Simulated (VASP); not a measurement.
# ScHg (Fm-3m) in VASP: notebook

ScHg is run at these levels: PBEsol; tasks: single point.

All numbers are computed with VASP 6.6.1; they aren't measurements. Logs are shortened: lines on timing, memory, paths and dates and some standing lists are left out, and cuts for length are marked.

## (1) The cell of the first run

Symmetry: Fm-3m, No. 225, cubic system. The conventional cell has a = 5.056 Å, b = 5.056 Å, c = 5.056 Å, α = 90.00°, β = 90.00°, γ = 90.00°. Sc (site symmetry m-3m) has 6 Hg at 2.53 Å within 3.3 Å. Within 3.3 Å of Hg (site symmetry m-3m) lie 6 Sc at 2.53 Å.

## (2) Single point, PBEsol

Contents of INCAR:

```
SYSTEM = ScHg
PREC = Accurate ; ENCUT = 500
EDIFF = 1E-6 ; ISMEAR = 1
SIGMA = 0.05 ; LREAL = .FALSE.
LASPH = .TRUE. ; NELM = 120
ALGO = Normal ; ISIF = 2
LWAVE = .FALSE. ; LCHARG = .FALSE.
GGA = PS ; NBANDS = 18
GGA_COMPAT = .FALSE.
```

Contents of KPOINTS:

```
Automatic mesh
0
G
  8 8 8
  0 0 0
```

Contents of POSCAR:

```
ScHg
1.0
    0.0000000000      2.5281175541      2.5281175541
    2.5281175541      0.0000000000      2.5281175541
    2.5281175541      2.5281175541      0.0000000000
Sc Hg
1 1
Direct
    0.0000000000      0.0000000000      0.0000000000
    0.5000000000      0.5000000000      0.5000000000
```

Potentials or basis: VASP PAW PBE potentials, release 64 (Sc_sv, Hg).

The run is started by

```
cat potpaw_PBE.64/Sc_sv/POTCAR potpaw_PBE.64/Hg/POTCAR > POTCAR
mpirun -np 1 vasp_std > vasp.out
```

OUTCAR:

```text
SYSTEM = ScHg
   PREC = Accurate
   ENCUT = 500
   EDIFF = 1E-6
   ISMEAR = 1
   LREAL = .FALSE.
   LASPH = .TRUE.
   NELM = 120
   ISIF = 2
   GGA = PS

 ion  position               nearest neighbor table
   1  0.000  0.000  0.000-   2 2.53   2 2.53   2 2.53   2 2.53   2 2.53   2 2.53
   2  0.500  0.500  0.500-   1 2.53   1 2.53   1 2.53   1 2.53   1 2.53   1 2.53

  LATTYP: Found a face centered cubic cell.
 ALAT       =     5.0562351082

  Lattice vectors:

 A1 = (   0.0000000000,   2.5281175541,   2.5281175541)
 A2 = (   2.5281175541,   0.0000000000,   2.5281175541)
 A3 = (   2.5281175541,   2.5281175541,   0.0000000000)

Analysis of symmetry for initial positions (statically):
=====================================================================
 Subroutine PRICEL returns:
 Original cell was already a primitive cell.

 Routine SETGRP: Setting up the symmetry group for a
 face centered cubic supercell.

 Subroutine GETGRP returns: Found 48 space group operations
 (whereof 48 operations were pure point group operations)
 out of a pool of 48 trial point group operations.

The static configuration has the point symmetry O_h .

Analysis of symmetry for dynamics (positions and initial velocities):
=====================================================================
 Subroutine PRICEL returns:
 Original cell was already a primitive cell.

 Routine SETGRP: Setting up the symmetry group for a
 face centered cubic supercell.

 Subroutine GETGRP returns: Found 48 space group operations
 (whereof 48 operations were pure point group operations)
 out of a pool of 48 trial point group operations.

The dynamic configuration has the point symmetry O_h .

 Subroutine INISYM returns: Found 48 space group operations
 (whereof 48 operations are pure point group operations),
 and found     1 'primitive' translations

----------------------------------------------------------------------------------------

                                     Primitive cell

  volume of cell :      32.3163

  direct lattice vectors                    reciprocal lattice vectors
     0.000000000  2.528117554  2.528117554    -0.197775613  0.197775613  0.197775613
     2.528117554  0.000000000  2.528117554     0.197775613 -0.197775613  0.197775613
     2.528117554  2.528117554  0.000000000     0.197775613  0.197775613 -0.197775613

  length of vectors
     3.575298132  3.575298132  3.575298132     0.342557411  0.342557411  0.342557411

  position of ions in fractional coordinates (direct lattice)
     0.000000000  0.000000000  0.000000000
     0.500000000  0.500000000  0.500000000

  ion indices of the primitive-cell ions
   primitive index   ion index
                 1           1
                 2           2

----------------------------------------------------------------------------------------

 KPOINTS: Automatic mesh

Automatic generation of k-mesh.
 Grid dimensions read from file:
 generate k-points for:    8    8    8

 Generating k-lattice:

  Cartesian coordinates                     Fractional coordinates (reciprocal lattice)
    -0.024721952  0.024721952  0.024721952     0.125000000  0.000000000  0.000000000
     0.024721952 -0.024721952  0.024721952     0.000000000  0.125000000  0.000000000
     0.024721952  0.024721952 -0.024721952     0.000000000  0.000000000  0.125000000

  Length of vectors
     0.042819676  0.042819676  0.042819676

  Shift w.r.t. Gamma in fractional coordinates (k-lattice)
     0.000000000  0.000000000  0.000000000

 Subroutine IBZKPT returns following result:
 ===========================================

 Found     29 irreducible k-points:

 Following reciprocal coordinates:
            Coordinates               Weight
  0.000000  0.000000  0.000000      1.000000
  0.125000  0.000000  0.000000      8.000000
  0.250000  0.000000  0.000000      8.000000
  0.375000  0.000000  0.000000      8.000000
  0.500000  0.000000  0.000000      4.000000
  0.125000  0.125000  0.000000      6.000000
[... 16 lines left out ...]
  0.500000  0.250000  0.125000     48.000000
 -0.375000  0.250000  0.125000     24.000000
 [... further k-points ...]
   k-points           NKPTS =     29   k-points in BZ     NKDIM =     29   number of bands    NBANDS=     18
   number of dos      NEDOS =    301   number of ions     NIONS =      2
   total plane-waves  NPLWV =  21952
   dimension x,y,z NGX =    28 NGY =   28 NGZ =   28
   dimension x,y,z NGXF=    56 NGYF=   56 NGZF=   56
   ions per type =               1   1
   NGX,Y,Z   is equivalent  to a cutoff of  13.02, 13.02, 13.02 a.u.
   NGXF,Y,Z  is equivalent  to a cutoff of  26.04, 26.04, 26.04 a.u.
 SYSTEM =  ScHg
   PREC   = accura    normal or accurate (medium, high low for compatibility)
   ISTART =      0    job   : 0-new  1-cont  2-samecut
   ICHARG =      2    charge: 1-file 2-atom 10-const
   ISPIN  =      1    spin polarized calculation?
   LNONCOLLINEAR =      F non collinear calculations
   LSORBIT =      F    spin-orbit coupling
   LASPH  =      T    aspherical Exc in radial PAW
   ENCUT  =  500.0 eV  36.75 Ry    6.06 a.u.   6.52  6.52  6.52*2*pi/ulx,y,z
   NELM   =    120;   NELMIN=  2; NELMDL= -5     # of ELM steps
   EDIFF  = 0.1E-05   stopping-criterion for ELM
   LREAL  =      F    real-space projection
   EDIFFG = 0.1E-04   stopping-criterion for IOM
   NSW    =      0    number of steps for IOM
   IBRION =     -1    ionic relax: 0-MD 1-quasi-New 2-CG
   NFREE  =      0    steps in history (QN), initial steepest desc. (CG)
   ISIF   =      2    stress and relaxation
   ISYM   =      2    0-nonsym 1-usesym 2-fastsym
   POTIM  = 0.5000    time-step for ionic-motion
   TEBEG  =    0.0;   TEEND  =   0.0 temperature during run
   PSTRESS=    0.0 pullay stress
   NELECT =      23.0000    total number of electrons
   NUPDOWN=      -1.0000    fix difference up-down
   EMIN   =  10.00;   EMAX   =-10.00  energy-range for DOS
   EFERMI =   0.00;   METHOD = LEGACY
   ISMEAR =     1;   SIGMA  =   0.05  broadening in eV -4-tet -1-fermi 0-gaus
   EFERMI_NEDOS =   21; number of points for ismear=-14 and -15
   IALGO  =     38    algorithm
   IMIX   =      4    mixing-type and parameters
     AMIX     =   0.40;   BMIX     =  1.00
     AMIX_MAG =   1.60;   BMIX_MAG =  1.00
  volume/ion in A,a.u.               =      16.16       109.04
  Fermi-wavevector in a.u.,A,eV,Ry     =   1.461650  2.762119 29.067785  2.136422
  Thomas-Fermi vector in A             =   2.577957
   LORBIT       =      0    0 simple, 1 ext, 2 COOP (PROOUT), +10 PAW based schemes
   GGA     = PS    functional components
   LHFCALC =     F    Hartree Fock is set to
   AEXX    =    0.0000 exact exchange contribution
   IVDW    =     0    specifies the selected vdW correction
   LEPSILON=     F    determine dielectric tensor
   LRPA    =     F    only Hartree local field effects (RPA)
 non-spin polarized calculation
 Methfessel and Paxton  Order N= 1 SIGMA  =   0.05
  energy-cutoff  :      500.00
  volume of cell :       32.32
 maximum number of plane-waves:       869
 NGX is ok and might be reduce to    28
   NGX = 13   NGY = 13   NGZ = 13

 number of electron      23.0000000 magnetization

 Free energy of the ion-electron system (eV)
  ---------------------------------------------------
  ext. energy  EPLUGINS =         0.00000000
  ---------------------------------------------------
  free energy    TOTEN  =        -5.55976472 eV

  energy without entropy =       -5.55934470  energy(sigma->0) =       -5.55962471

 E-fermi :   6.5946     XC(G=0): -12.5003

 val. band max:        6.5771094597   @ k =  -0.3750   0.1250   0.0000
 cond. band min:       6.5982160787   @ k =   0.5000   0.1250   0.0000
 fundamental gap:      0.0211066190
 Fermi energy:         6.5945966399

 k-point     1 :       0.0000    0.0000    0.0000
  band No.  band energies     occupation
      1     -42.3086      2.00000
      2     -21.0919      2.00000
      3     -21.0919      2.00000
      4     -21.0919      2.00000
      5      -3.2945      2.00000
      6      -2.8835      2.00000
[... 10 lines left out ...]
     17      15.8045      0.00000
     18      15.8045      0.00000

 k-point     2 :       0.1250    0.0000    0.0000
  band No.  band energies     occupation
      1     -42.3036      2.00000
      2     -21.1344      2.00000
      3     -21.1057      2.00000
      4     -21.1057      2.00000
      5      -2.9434      2.00000
      6      -2.7667      2.00000
[... 10 lines left out ...]
     17      15.2330      0.00000
     18      16.5767      0.00000

 k-point     3 :       0.2500    0.0000    0.0000
  band No.  band energies     occupation
      1     -42.2919      2.00000
      2     -21.2353      2.00000
      3     -21.1388      2.00000
      4     -21.1388      2.00000
      5      -2.6383      2.00000
      6      -2.4969      2.00000
[... 10 lines left out ...]
     17      16.3273      0.00000
     18      17.8835      0.00000

 k-point     4 :       0.3750    0.0000    0.0000
  band No.  band energies     occupation
      1     -42.2800      2.00000
      2     -21.3338      2.00000
      3     -21.1716      2.00000
      4     -21.1716      2.00000
      5      -2.5894      2.00000
      6      -2.2541      2.00000
[... 375 lines left out ...]
      4     -21.1490      2.00000
      5      -2.7466      2.00000
      6      -2.6319      2.00000
[... 10 lines left out ...]
     17      13.5439      0.00000
     18      16.1065      0.00000

 k-point    23 :       0.5000    0.2500    0.1250
  band No.  band energies     occupation
      1     -42.2779      2.00000
      2     -21.3107      2.00000
      3     -21.1913      2.00000
      4     -21.1794      2.00000
      5      -2.6121      2.00000
      6      -2.4490      2.00000
[... 10 lines left out ...]
     17      14.1443      0.00000
     18      15.3992      0.00000

 k-point    24 :      -0.3750    0.2500    0.1250
  band No.  band energies     occupation
      1     -42.2747      2.00000
      2     -21.3214      2.00000
      3     -21.2096      2.00000
      4     -21.1913      2.00000
      5      -2.4574      2.00000
      6      -2.3754      2.00000
[... 10 lines left out ...]
     17      14.5854      0.00000
     18      14.9813      0.00000

 [... further k-points ...]

------------------------ aborting loop because EDIFF is reached ----------------------------------------

  FORCE on cell =-STRESS in cart. coord.  units (eV):
  Direction    XX          YY          ZZ          XY          YZ          ZX
  --------------------------------------------------------------------------------------
  -------------------------------------------------------------------------------------
  Total       12.4159054     12.4159054     12.4159054      0.0000000     -0.0000000     -0.0000000
  in kB      615.5554630    615.5554630    615.5554630      0.0000000     -0.0000000     -0.0000000
  external PRESSURE =     615.5554630 kB  Pullay stress =       0.0000000 kB

 VOLUME and BASIS-vectors are now :
 -----------------------------------------------------------------------------
  energy-cutoff  :      500.00
  volume of cell :       32.32
      direct lattice vectors                 reciprocal lattice vectors
     0.000000000  2.528117554  2.528117554    -0.197775613  0.197775613  0.197775613
     2.528117554  0.000000000  2.528117554     0.197775613 -0.197775613  0.197775613
     2.528117554  2.528117554  0.000000000     0.197775613  0.197775613 -0.197775613

 POSITION                                       TOTAL-FORCE (eV/Angst)
 -----------------------------------------------------------------------------------
      0.00000      0.00000      0.00000         0.000000     -0.000000     -0.000000
      2.52812      2.52812      2.52812        -0.000000      0.000000      0.000000
 -----------------------------------------------------------------------------------
    total drift:                                0.000000      0.000000      0.000000

  FREE ENERGIE OF THE ION-ELECTRON SYSTEM (eV)
  ---------------------------------------------------
  free  energy   TOTEN  =        -5.5597647155 eV

  energy  without entropy=       -5.5593446991  energy(sigma->0) =       -5.55962471
```

Run time: 18 s. Hardware: 1 thread of AMD EPYC 7R43 (Zen 3), shared host; peak memory 0.13 GiB.

Results:

- Free energy: -5.5598 eV
- Pressure: 61.6 GPa
- Band gap on the k mesh: zero (an odd number of electrons rules out a gap without spin polarisation)

Levels at points of the mesh, in eV from the Fermi level:
| k point | band 8 | band 9 | band 10 | band 11 | band 12 | band 13 | band 14 | band 15 |
| --- | --- | --- | --- | --- | --- | --- | --- | --- |
| (0.00, 0.00, 0.00) | -9.20 | -9.20 | -9.20 | 2.36 | 2.36 | 2.36 | 4.04 | 4.04 |
| (0.50, 0.00, 0.00) | -8.26 | -8.26 | -4.69 | -4.20 | -0.30 | -0.30 | 2.64 | 2.64 |
| (0.50, 0.50, 0.00) | -8.09 | -8.09 | -5.93 | -2.02 | 1.38 | 3.22 | 3.22 | 3.50 |

Caveat: the cell stands under pressure; the PAW data sets were made with another functional, which shifts forces and pressure a little; spin-orbit coupling is left out, which moves the levels of the heavy elements.

(Part 1 of 2 ends here.)
